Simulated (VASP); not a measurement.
Computed with PBE GGA, VASP's PBE PAW potentials (set 64) (plane waves; VASP 6.6.1).

The input files of a VASP run:

### INCAR
```
ALGO = Fast
EDIFF = 1E-6
ENCUT = 400
GGA = PE
ISMEAR = 0
ISPIN = 2
ISYM = 0
LASPH = T
LCHARG = F
LHYPERFINE = T
LMAXMIX = 4
LORBIT = 11
LREAL = Auto
LWAVE = T
MAGMOM = 64*0.0156
NELECT = 257.0
NELM = 100
NELMIN = 4
NUPDOWN = 1
PREC = Normal
SIGMA = 0.05
SYSTEM = Ga33As31
```

**KPOINTS**
```
Automatic mesh
0
Gamma
1 1 1
0 0 0
```

File POSCAR:
```
Ga33As31
1
   11.5222104216     0.0000000000     0.0000000000
    0.0000000000    11.5222104216     0.0000000000
    0.0000000000     0.0000000000    11.5222104216
Ga As
33 31
Direct
  0.5007158270   0.0002085146   0.0008658791
  0.7495272848   0.2508056837   0.0012379153
  0.7492892098   0.0001432239   0.2491497332
  0.0005039223   0.9994665997   0.0003019995
  0.2512154214   0.2499907577   0.0013293523
  0.5006122472   0.4996322870   0.0015270086
  0.7499039713   0.7494546941   0.0005279489
  0.2501595082   0.9998106096   0.2506368125
  0.5053567668   0.2501279937   0.2557892659
  0.6213252356   0.3791138461   0.3729221969
  0.7480351724   0.4955856775   0.2549317867
  0.4990348675   0.9999125765   0.4993172142
  0.7477097975   0.2501001337   0.4979756054
  0.7509712381   0.9999614308   0.7501773555
  0.9999080523   0.4991359043   0.0006778718
  0.2503600036   0.7494229013   0.0003438926
  0.9995099687   0.2513637997   0.2494451827
  0.2514289230   0.4997604371   0.2505208534
  0.5005037009   0.7488193426   0.2504488333
  0.9997729170   0.0000453528   0.5009239299
  0.2510279989   0.2506709055   0.4997284318
  0.5038353576   0.4959643342   0.4997075616
  0.7494200883   0.7486760992   0.4994842352
  0.2503379118   0.9993963976   0.7505643195
  0.4992356968   0.2512728667   0.7497584519
  0.7490232130   0.5007615342   0.7492253399
  0.0002976678   0.7495913944   0.2509290343
  0.9991009346   0.5005730954   0.4989393739
  0.2503786244   0.7494254068   0.4997750786
  0.9992722853   0.2492930071   0.7497244165
  0.2494679359   0.4992707720   0.7509941123
  0.5008773350   0.7499834109   0.7509903847
  0.0004718438   0.7494929917   0.7503785109
  0.6246298373   0.1241874755   0.1240472160
  0.8755549208   0.3759399297   0.1241814355
  0.8751484662   0.1247926887   0.3743365219
  0.1249052341   0.1250839309   0.1252258647
  0.3755807808   0.3743192591   0.1256119387
  0.6257150668   0.6254491256   0.1247579332
  0.8752337919   0.8748090743   0.1250558634
  0.3735756151   0.1237666847   0.3746190716
  0.8758225105   0.6262269323   0.3741447362
  0.6242314649   0.1246170332   0.6253484966
  0.8743499867   0.3752285037   0.6244273506
  0.8746484140   0.1253503206   0.8754973509
  0.1252788652   0.6248199255   0.1252313420
  0.3750606876   0.8747572471   0.1251824230
  0.1250551498   0.3752924810   0.3749571861
  0.3747586802   0.6254788009   0.3757438950
  0.6249757273   0.8750021698   0.3749228316
  0.1251822236   0.1253219829   0.6248665482
  0.3731339618   0.3760326744   0.6265409086
  0.6239843478   0.6266836537   0.6263239536
  0.8746647817   0.8745583470   0.6247843863
  0.3751940513   0.1249857832   0.8751746495
  0.6249980801   0.3753184344   0.8750352538
  0.8750369499   0.6248146091   0.8749693906
  0.1245561183   0.8755044842   0.3748208388
  0.1248180045   0.6247695105   0.6249716611
  0.3750101122   0.8746582263   0.6253374698
  0.1244199591   0.3748798547   0.8752198671
  0.3751640869   0.6247198606   0.8754838802
  0.6248338178   0.8757491946   0.8750994776
  0.1251023772   0.8747968196   0.8751123688
```

POTCAR, in this order: Ga As (PBE.64 set). Program: vasp_gam. Read from the step before: WAVECAR.

Output

OSZICAR:
```
       N       E                     dE             d eps       ncg     rms          rms(c)
DAV:   1    -0.247730486764E+03   -0.24773E+03   -0.19889E-05   784   0.102E-02    0.418E-03
RMM:   2    -0.247730485598E+03    0.11655E-05   -0.55272E-06   619   0.417E-03    0.189E-03
RMM:   3    -0.247730485396E+03    0.20167E-06   -0.32713E-06   549   0.218E-03    0.108E-03
RMM:   4    -0.247730485429E+03   -0.32796E-07   -0.45521E-07   362   0.103E-03
   1 F= -.24773049E+03 E0= -.24772838E+03  d E =-.420115E-02  mag=     1.0000
```

OUTCAR:
```
------------------------ aborting loop because EDIFF is reached ----------------------------------------
  FORCE on cell =-STRESS in cart. coord.  units (eV):
  Direction    XX          YY          ZZ          XY          YZ          ZX
  --------------------------------------------------------------------------------------
  Total       40.4073603     41.0590270     40.4753752      1.9662436      1.9090243     -2.4303317
  in kB       42.3217537     43.0042947     42.3929910      2.0593990      1.9994688     -2.5454743
  external PRESSURE =      42.5730131 kB  Pullay stress =       0.0000000 kB
  volume of cell :     1529.70
      direct lattice vectors                 reciprocal lattice vectors
    11.522210422  0.000000000  0.000000000     0.086788903  0.000000000  0.000000000
     0.000000000 11.522210422  0.000000000     0.000000000  0.086788903  0.000000000
     0.000000000  0.000000000 11.522210422     0.000000000  0.000000000  0.086788903
 POSITION                                       TOTAL-FORCE (eV/Angst)
 -----------------------------------------------------------------------------------
      5.76935      0.00240      0.00998         0.000611     -0.012253     -0.007927
      8.63621      2.88984      0.01426         0.006563     -0.002871     -0.013508
      8.63347      0.00165      2.87076         0.004771     -0.009974     -0.002268
      0.00581     11.51606      0.00348         0.002932      0.005421      0.005577
      2.89456      2.88045      0.01532        -0.014289      0.005653     -0.012515
      5.76816      5.75687      0.01759        -0.005655      0.001424     -0.006451
      8.64055      8.63537      0.00608         0.002438     -0.000826     -0.006545
      2.88239     11.52003      2.88789        -0.009312     -0.011328      0.005332
      5.82283      2.88203      2.94726        -0.021911     -0.001571     -0.015654
      7.15904      4.36823      4.29689         0.014768     -0.005640      0.002632
      8.61902      5.71024      2.93738         0.015487      0.001704     -0.006960
      5.74998     11.52120      5.75324        -0.001738     -0.005328      0.006772
      8.61527      2.88171      5.73778        -0.004794      0.020724     -0.001335
      8.65285     11.52177      8.64370        -0.004727      0.008562     -0.010538
     11.52115      5.75115      0.00781         0.005923     -0.004231     -0.004264
      2.88470      8.63501      0.00396         0.009382     -0.003013      0.013362
     11.51656      2.89627      2.87416         0.006684     -0.012206     -0.003048
      2.89702      5.75834      2.88655        -0.004226     -0.002100     -0.001953
      5.76691      8.62805      2.88572        -0.004731      0.006727     -0.002313
     11.51959      0.00052      5.77175        -0.003746      0.008525      0.007021
      2.89240      2.88828      5.75798        -0.012310     -0.001938      0.004918
      5.80530      5.71461      5.75774         0.004904     -0.007540      0.003296
      8.63498      8.62640      5.75516         0.000703      0.018254      0.006320
      2.88445     11.51526      8.64816         0.001001      0.011054     -0.000741
      5.75230      2.89522      8.63887        -0.004384     -0.010105      0.000848
      8.63040      5.76988      8.63273         0.004719      0.002590      0.011455
      0.00343      8.63695      2.89126         0.011315      0.005847      0.004626
     11.51185      5.76771      5.74888         0.017156     -0.000624      0.010755
      2.88492      8.63504      5.75851        -0.006736      0.001707      0.006261
     11.51383      2.87241      8.63848         0.002908     -0.002777     -0.006215
      2.87442      5.75270      8.65311        -0.008370      0.001068      0.001263
      5.77121      8.64147      8.65307        -0.009474      0.009566      0.006392
      0.00544      8.63582      8.64602        -0.004542     -0.004346     -0.000585
      7.19712      1.43091      1.42930        -0.004659     -0.010084     -0.013583
     10.08833      4.33166      1.43084         0.012094     -0.003053     -0.011187
     10.08364      1.43789      4.31318         0.000467     -0.001412      0.000959
      1.43918      1.44124      1.44288         0.003590      0.000091     -0.001178
      4.32752      4.31299      1.44733        -0.013924     -0.009386     -0.013378
      7.20962      7.20656      1.43749         0.004261      0.001917     -0.003986
     10.08463     10.07973      1.44092         0.005067     -0.001574     -0.004385
      4.30442      1.42607      4.31644        -0.011591     -0.007117     -0.000667
     10.09141      7.21552      4.31097         0.010933      0.015139      0.006913
      7.19253      1.43586      7.20540        -0.000103      0.000675     -0.002620
     10.07444      4.32346      7.19478         0.009635      0.003117      0.010144
     10.07788      1.44431     10.08766         0.004146     -0.002935     -0.000339
      1.44349      7.19931      1.44294         0.000789     -0.002964     -0.003191
      4.32153     10.07914      1.44238         0.001671      0.000934      0.002228
      1.44091      4.32420      4.32034        -0.000050     -0.002643     -0.001153
      4.31805      7.20690      4.32940        -0.003683     -0.001737      0.003535
      7.20110     10.08196      4.31994        -0.004145      0.002072     -0.001788
      1.44238      1.44399      7.19984         0.005673     -0.000746      0.002309
      4.29933      4.33273      7.21914        -0.013244     -0.002970      0.013812
      7.18968      7.22078      7.21664         0.003680      0.013155      0.012228
     10.07807     10.07685      7.19890         0.002982      0.002786      0.003437
      4.32306      1.44011     10.08395        -0.002634      0.002964     -0.003307
      7.20136      4.32450     10.08234        -0.003233     -0.004535     -0.003446
     10.08236      7.19925     10.08158         0.005531     -0.000294      0.001593
      1.43516     10.08775      4.31876        -0.000290      0.000847      0.015113
      1.43818      7.19873      7.20105         0.002718     -0.001068      0.004908
      4.32095     10.07800      7.20527        -0.006912      0.002584      0.000378
      1.43359      4.31944     10.08447        -0.006238      0.000055     -0.007156
      4.32272      7.19815     10.08751        -0.005558     -0.000452     -0.000868
      7.19947     10.09057     10.08308         0.007984     -0.001090     -0.003438
      1.44146     10.07959     10.08323         0.003721     -0.002435      0.004108
 -----------------------------------------------------------------------------------
    total drift:                                0.100185     -0.178042      0.142154
  FREE ENERGIE OF THE ION-ELECTRON SYSTEM (eV)
  ---------------------------------------------------
  free  energy   TOTEN  =      -247.7304854293 eV

  energy  without entropy=     -247.7262842802  energy(sigma->0) =     -247.72838485

 total charge

# of ion       s       p       d       tot
------------------------------------------
    1        1.083   1.154   0.128   2.366
    2        1.094   1.138   0.126   2.358
    3        1.095   1.139   0.126   2.360
    4        1.093   1.138   0.125   2.357
    5        1.085   1.142   0.125   2.352
    6        1.095   1.139   0.125   2.359
    7        1.084   1.146   0.126   2.356
    8        1.083   1.155   0.128   2.366
    9        1.137   1.136   0.105   2.378
   10        1.141   1.334   0.069   2.544
   11        1.138   1.141   0.105   2.384
   12        1.095   1.138   0.125   2.359
   13        1.124   1.097   0.105   2.327
   14        1.085   1.141   0.126   2.351
   15        1.083   1.154   0.128   2.365
   16        1.093   1.142   0.126   2.360
   17        1.095   1.138   0.125   2.358
   18        1.095   1.139   0.125   2.359
   19        1.095   1.139   0.125   2.359
   20        1.085   1.140   0.126   2.351
...
```
(Selected blocks of OUTCAR.)

The cell is charged, with a uniform compensating background. The total energy has no correction for the interaction between periodic images, and the pressure depends on the arbitrary zero of the potential, so it isn't a physical pressure of the defect cell.  The supercell is sampled at Γ alone, which is coarse: total energies, pressure and levels can be off, energies of defects by several tenths of an eV.

The cell is a supercell with a defect, built from GaAs (zinc blende): Ga_As, charge -3.
